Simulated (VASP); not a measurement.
Level of theory: HSEsol screened hybrid, VASP's PBE PAW potentials (set 64) (plane waves; VASP).

A VASP calculation is set up with these files.

**KPOINTS**
```
kpoints
0
gamma
  6 6 6
```

**POSCAR**
```
ZnTe
1
    0.0000000000     3.1225409432     3.1225409432
    3.1225409432     0.0000000000     3.1225409432
    3.1225409432     3.1225409432     0.0000000000
Zn Te
1 1
Direct
  0.0000000000   0.0000000000   0.0000000000
  0.2500000000   0.2500000000   0.2500000000
```

### INCAR
```
SYSTEM = ZnTe
PREC = Accurate
ENCUT = 520
EDIFF = 1E-6
NELM = 60
ALGO = Normal
LREAL = .FALSE.
LASPH = .TRUE.
ISMEAR = 0
SIGMA = 0.05
GGA = PS
HFSCREEN = 0.2
AEXX = 0.25
LHFCALC = .TRUE.
PRECFOCK = Fast
ISYM = 3
LMAXMIX = 4
LWAVE = .FALSE.
LCHARG = .FALSE.
ISIF = 2
```

POTCAR, in this order: Zn Te (PBE.64 set). Program: vasp_std. Read from the step before: WAVECAR.

What will the output report for the number of irreducible k-points (NKPTS), largest plane-wave count, number of space-group operations, FFT grid (NGX, NGY, NGZ)?

| Item | Value |
|---|---|
| number of irreducible k-points (NKPTS) | 16 |
| largest plane-wave count | 1676 |
| number of space-group operations | 24 |
| FFT grid (NGX, NGY, NGZ) | 36 × 36 × 36 |

The compound is ZnTe in the zinc blende structure. This cell is one point of a volume scan, at 1.03 of the reference volume. The cell's shape comes from a PBE relaxation.
